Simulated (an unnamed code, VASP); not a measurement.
# SnO2: VASP beside the unnamed code

Aim: how closely do two programs agree when they are given the same cell, functional and k mesh? The cell is taken from a series of runs on this material, whose earlier steps may have relaxed, scaled, displaced or heated it; both programs get it as it stands.

Calculated with the unnamed code; plane waves, with VASP 6.6.1 beside it; PBE.

### Step 1. Set-up

The cell holds 3 atoms: 1 Sn and 2 O. Its edges and angles: a = 3.101 Å, b = 3.055 Å, c = 28.700 Å, α = 90.0°, β = 90.0°, γ = 120.5°. Vacuum lies along c.

### Step 2. The unnamed code: zone-centre phonons, PBE, pair 1

The unnamed code runs on its PAW soft_1 files.

Second derivatives magnify differences that forces hide, and they need a tight electronic threshold.

File input.yaml:

```yaml
crystal:
  lattice:
    - [3.1014260212, 0.0, 0.0]
    - [-1.5507130106, 2.6321954479, 0.0]
    - [0.0, 0.0, 28.7]
  atoms:
    - { symbol: Sn, position: [0.3321892266, 0.6643784532, 0.3484320557] }
    - { symbol: O, position: [0.66723872, 0.33447744, 0.3914079072] }
    - { symbol: O, position: [0.66723872, 0.33447744, 0.3054562042] }
  periodic: [true, true, false]
kpoints:
  mp_grid: { grid: [12, 12, 1] }
hamiltonian:
  xc: pbe
  pseudopotentials: { kind: paw, paw: { folder: soft_1 } }
scf:
  occupations: { method: fixed }
output:
  eigenvalues: true
phonons:
  method: dfpt
```

On the command line:

```bash
$ dft run input.yaml --threads 4 --pin off --max-ram 16384MiB --backend cpu --events-out ev --progress --plain --runs-dir out
```

Numbers of over 12 decimals in the logs are rounded to 6 here.

What it wrote:

```text
Warning: crystal.symmetry: narrowed to the stabiliser of the run's FFT grids — unitary ops 4 → 2. A phonons.method: dfpt run fills in the rows of the dynamical matrix that it does not solve by its symmetry operations, which is exact only for operations that map its FFT grids onto themselves: filled in by any other, the frequencies could depend on the order in which like atoms are typed, or, by more than the grids' own error, on where the crystal sits among the grids' points. Excluded: 2 operations. The run can therefore solve more perturbations, solve them on more k-points, or both, and cost more. [rest of the remark cut]
Engine: dft, aarch64-unknown-linux-gnu
Pseudopotentials: kind: paw
Pseudopotential: Sn, paw, valence charge 14, recommended cutoff 420 eV (normal), soft_1/Sn.paw
Pseudopotential: O, paw, valence charge 6, recommended cutoff 420 eV (normal), soft_1/O.paw
Functional definition: PBE
  parameter kappa = 0.804
  parameter beta = 0.066725
  exchange = pbe_x(kappa = kappa, mu = beta*pi^2/3)
  correlation = pbe_c(beta = beta)
Crystal: 3 atoms, lattice volume = 234.294 Å³
Basis set: ecut = 420 eV, 4551 PW (Γ), exchange–correlation on 48×48×384 points (8 copies of the dense FFT grid, shifted against one another)
Bands: 17, of which v1, the nominal top of the filled ones, is band 13 counted from 1 (12 counted from 0)
Symmetry: 4 space group operations
k-points: 43 of 144 (irreducible under 2 space group operations, time reversal used)
Non-local potential: Sn, projectors of the file, l = 0: 2, l = 1: 2, l = 2: 2, l = 3: 1
Non-local potential: O, projectors of the file, l = 0: 2, l = 1: 2, l = 2: 1
PAW form: soft (Blöchl's): semilocal exchange-correlation on the pseudo side does not see the compensation charge
PAW one-centre angular grid: Sn, 590 points (default); XC on 64 Gauss nodes
PAW one-centre angular grid: O, 110 points (default); XC on 64 Gauss nodes
Initial density: superposition of atomic densities (neutral atoms: chi_scale 0, normalization atom)
Initial wavefunctions: pseudopotential atomic-orbital guess
Functional: x = pbe(κ = 0.804, μ = 0.219515), c = pbe(β = 0.066725)
SCF iter   1: F=—  HF=-7160.054641 eV  |F-HF|=—  |Δ(HF+E_count)|=         —  Δρ=6.28e-2  dr2=1.11e1  ethr=3.10e-3  ⟨swp⟩=7.0  Hψ=4336  notcnv=0  defer=84
preconditioner: auto → none  [insulator: Δε(μ)=2.550 eV  Ē_g=18.794 eV  n_scr=16 (ndim 8)  ℏωp=12.4 eV  f_vac=0.799  ε∞_Penn≈1.4]
SCF iter   2: F=—  HF=-7158.523538 eV  |F-HF|=—  |Δ(HF+E_count)|=    1.53e0  Δρ=5.28e-2  dr2=5.33e0  ethr=3.10e-3  ⟨swp⟩=5.6  Hψ=2956  notcnv=0  defer=86
SCF iter   3: F=—  HF=-7157.152176 eV  |F-HF|=—  |Δ(HF+E_count)|=    1.37e0  Δρ=1.01e-2  dr2=1.12e-1  ethr=3.10e-3  ⟨swp⟩=5.1  Hψ=2575  notcnv=0  defer=83
SCF iter   4: F=—  HF=-7157.140922 eV  |F-HF|=—  |Δ(HF+E_count)|=   1.13e-2  Δρ=1.70e-3  dr2=1.19e-2  ethr=4.32e-4  ⟨swp⟩=3.7  Hψ=1984  notcnv=0  defer=84
SCF iter   5: F=—  HF=-7157.136512 eV  |F-HF|=—  |Δ(HF+E_count)|=   4.41e-3  Δρ=5.83e-4  dr2=6.18e-4  ethr=4.59e-5  ⟨swp⟩=3.7  Hψ=1647  notcnv=0  defer=86
SCF iter   6: F=—  HF=-7157.136362 eV  |F-HF|=—  |Δ(HF+E_count)|=   1.50e-4  Δρ=1.88e-4  dr2=5.97e-5  ethr=2.38e-6  ⟨swp⟩=3.6  Hψ=1887  notcnv=0  defer=86
SCF iter   7: F=—  HF=-7157.136350 eV  |F-HF|=—  |Δ(HF+E_count)|=   1.17e-5  Δρ=6.41e-5  dr2=5.60e-6  ethr=2.30e-7  ⟨swp⟩=2.9  Hψ=1527  notcnv=0  defer=85
SCF iter   8: F=—  HF=-7157.136347 eV  |F-HF|=—  |Δ(HF+E_count)|=   3.17e-6  Δρ=1.17e-5  dr2=2.13e-7  ethr=2.15e-8  ⟨swp⟩=3.5  Hψ=1686  notcnv=0  defer=85
SCF iter   9: F=—  HF=-7157.136380 eV  |F-HF|=—  |Δ(HF+E_count)|=   3.23e-5  Δρ=8.93e-7  dr2=1.09e-9  ethr=8.21e-10  ⟨swp⟩=3.7  Hψ=1654  notcnv=0  defer=85
SCF iter  10: F=-7157.136380 eV  HF=-7157.136380 eV  |F-HF|=7.28e-11  |Δ(HF+E_count)|=   1.18e-9  Δρ=2.10e-7  dr2=5.08e-11  ethr=1.00e-12  ⟨swp⟩=25.4  Hψ=9685  notcnv=0
SCF 1 converged in 10 iterations: F = -7157.136380 eV  dr2 = 5.08e-11
  greatest PAW one-centre occupation: 0.995 electrons in one spin orbital (limit 2), on the Sn atom at site 0 (counted from 0), in its partial waves of l = 2
DFPT response loops at Γ: preconditioner auto → none (the input reference at scf.mixing.eps_inf says where Resta's filter doesn't serve); β = 0.50; Broyden in place of MSR1
SCF converged after 10 iterations
Free energy (F): -7157.136380 eV
Harris-Foulkes:  -7157.136380 eV  (|F-HF|=7.28e-11)
Internal energy: -7157.136380 eV  (E = F + TS)
E sigma→0 (E₀):  -7157.136380 eV
Fermi energy:    -8.524456 eV
--- Per-component energies (eV) ---
  E_band       = -527.169108
  E_kinetic    = 504.519396
  E_local      = -46960.857883  (includes V_loc(G=0)·N_el)
  E_nonlocal   = 249.595793
  E_hartree    = 23177.151300
  E_xc         = -267.822364
  E_vxc        = -261.641648  (∫ρ·V_xc dr)
  E_paw        = -4696.949806  (= ΣΔE_a)
  E_vpaw       = -413.088949  (= ΣTr[D̂ρ^β])
  E_aug_tail   = 0.001700  (compensation charges beyond the density's cutoff)
  E_ewald      = 20837.225484
  E_smearing   = -0.000000  (= −TS)
  E_closure    = -0.000000  (closes the sum)
  Σ components = -7157.136380   (vs F -7157.136380, Δ=0.00e0)
--- Band table (eV; the first three rows and the last of 43) ---
  k-point 0: bands = [... 9 lower, -9.7628, -9.3193, -9.2588, -9.2276, -7.7467, -2.6240, -0.3359, -0.0964]
  k-point 1: bands = [... 9 lower, -9.9688, -9.5208, -9.3333, -9.1956, -7.3224, -2.2794, -0.2059, 0.0537]
  k-point 2: bands = [... 9 lower, -10.2379, -10.1678, -9.3716, -9.0798, -6.5526, -1.4369, 0.0173, 0.3789]
  k-point 42: bands = [... 9 lower, -11.7750, -11.5965, -10.0479, -8.6038, -4.3906, -2.8812, 1.1889, 1.6587]
--- Phonons (Γ-DFPT): 9 representative perturbations + reference, on 43 of 144 k-points (Σ response iterations 42) ---
  ASR residual: 2.602e-4 → 0.000e0 eV/Å²; symmetrization residual: 1.465e-5 eV/Å²
  The last average, over the group as it would stand without the narrowing to the FFT grids, took up to 1.080e-5 eV/Å² of the zone centre's force constants
  ASR residual per site (eV/Å²): 2.60e-4 2.44e-5 4.28e-5
  Γ frequencies (cm⁻¹): 0.00 0.00 0.00 28.18 84.44 334.70 339.95 527.67 622.08
  non-analytic LO–TO correction: not included (Born effective charges unavailable; polar crystals: no LO–TO splitting at Γ)
```

The job ended after 47 s (4 threads of Arm Neoverse V1, shared host; peak memory 0.95 GiB).

Reading the cycles: dr2 is the Hartree energy of the density residual (eV), the measure of convergence; HF is the Harris–Foulkes estimate of the energy, which meets the free energy F at convergence.

(Part 1 of 3 ends here.)

[Lines on the potential files, build, host, timing and source positions are cut from VASP's logs without a mark.]

[Logs are printed without paths, hosts, clocks, repeated set-up lines and the standing remarks that a program may print on its own settings, such as how far it seeks lower states.]

[Hosts, paths, dates, database ids (printed as entryN), source tags and the programs' standing remarks are cut or masked in the printed files.]

[VASP runs that did not converge can be left out without a line of their own.]
